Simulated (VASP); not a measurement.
```xyz
1
Lattice="-1.6058 1.6234 2.4290 1.6058 -1.6234 2.4290 1.6058 1.6234 -2.4290" Properties=species:S:1:pos:R:3 pbc="T T T"
In     0.0000     0.0000     0.0000
```

Computed with PBE GGA, VASP's PBE PAW potentials (set 64) (plane waves; VASP). Numerical set-up: 400 eV cut-off, 14×14×14 Γ-centred mesh, first-order Methfessel-Paxton smearing of 0.10 eV, potentials In_d.

Unless said otherwise, spin-orbit coupling is left out, though it shifts the bands of the heavy elements here.

### Question
What does the run give for the energy per atom (σ→0), pressure, band gap (on the k-mesh) with the smallest direct gap where there is one?

### Answer

| Item | Value |
|---|---|
| band gap (on the k-mesh) | none (metal, semimetal or under 0.01 eV) |
| energy per atom (σ→0) | -2.539 eV/atom |
| pressure | 35.0 kbar |

The compound is In in the bct structure. The cell was not relaxed at this level.
